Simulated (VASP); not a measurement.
OSZICAR of a VASP run on Ga$_{35}$MgN$_{36}$:

File OSZICAR:
```
       N       E                     dE             d eps       ncg     rms          rms(c)
DAV:   1    -0.513357870323E+03   -0.51336E+03   -0.22156E+01   366   0.123E+01    0.939E+00
DAV:   2    -0.513514445241E+03   -0.15657E+00   -0.71101E-01   426   0.144E+00    0.645E+00
DAV:   3    -0.513467474374E+03    0.46971E-01   -0.18389E-02   417   0.359E-01    0.375E+00
DAV:   4    -0.513447543757E+03    0.19931E-01   -0.14863E-02   417   0.224E-01    0.212E+00
DAV:   5    -0.513441659570E+03    0.58842E-02   -0.39891E-03   417   0.115E-01    0.117E+00
DAV:   6    -0.513439530228E+03    0.21293E-02   -0.85806E-04   417   0.662E-02    0.652E-01
DAV:   7    -0.513438808933E+03    0.72130E-03   -0.32957E-04   414   0.443E-02    0.361E-01
DAV:   8    -0.513438575972E+03    0.23296E-03   -0.10173E-04   417   0.251E-02    0.200E-01
DAV:   9    -0.513438503040E+03    0.72932E-04   -0.35354E-05   324   0.142E-02    0.110E-01
DAV:  10    -0.513438482903E+03    0.20137E-04   -0.13505E-05   219   0.877E-03    0.604E-02
DAV:  11    -0.513438478869E+03    0.40336E-05   -0.56037E-06   237   0.455E-03
   1 F= -.51343848E+03 E0= -.51343848E+03  d E =-.172159E-14
```

Task: Which electronic solver shows in the log?

Result: It is blocked Davidson (ALGO = Normal, or the opening steps of other solvers). The INCAR had ALGO = Normal.

Task: Can the final energy be trusted as converged?

Result: The calculation finished and met its thresholds. It stopped with EDIFF = 1E-5, NELM = 50 (HSE06 screened hybrid, plane waves, VASP's PBE PAW potentials (set 64)).  The cell is charged, with a uniform compensating background. The supercell is sampled at Γ alone, which is coarse: total energies, pressure and levels can be off, energies of defects by several tenths of an eV.

The cell is a supercell with a defect, built from GaN (wurtzite): Mg_Ga, charge -3. Mg on a Ga site is a single acceptor, already filled at charge -1, so the two further electrons go into the conduction band: the energy is not that of a charge state bound to the defect. The cell's shape comes from a PBE relaxation. The run is not spin-polarised, so no state with unpaired spins was tried.
